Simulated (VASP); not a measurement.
Given:

```
Na
1.0
   -2.13000     2.13000     2.13000
    2.13000    -2.13000     2.13000
    2.13000     2.13000    -2.13000
Na
1
Direct
  0.01174   0.02817   0.03991
```

The numbers are results of PBE GGA, VASP's PBE PAW potentials (set 64) (plane waves; VASP 6.6.1), not measurements. Numerical set-up: 400 eV cut-off, 9×9×9 Γ-centred mesh, first-order Methfessel-Paxton smearing of 0.10 eV, potentials Na_pv.

Energy and stress use the plane-wave basis of the starting cell.

Problem. The ions, cell shape and volume are relaxed. What does this cell relax into?

Solution. 
```
Na
1.0
   -2.08096     2.08096     2.08096
    2.08096    -2.08096     2.08096
    2.08096     2.08096    -2.08096
Na
1
Direct
  0.01174   0.02817   0.03991
```
Space group Im-3m (229), at a tolerance of 0.03 Å.

Problem. How do energy and volume change from the first to the last step?

Solution. The energy (σ→0) changes by -4.1 meV/atom and the volume by -6.7 %, in 3 ionic steps.

```csv
step,E(σ→0) (eV),max force (eV/Å),pressure (GPa),volume (Å³)
1,-1.3139,0.000,-0.52,38.65
2,-1.3159,0.000,-0.39,37.96
3,-1.3181,0.000,0.03,36.05
```

The compound is Na in the bcc structure. This run relaxes it. Symmetry was kept, so distortions that lower it aren't found.
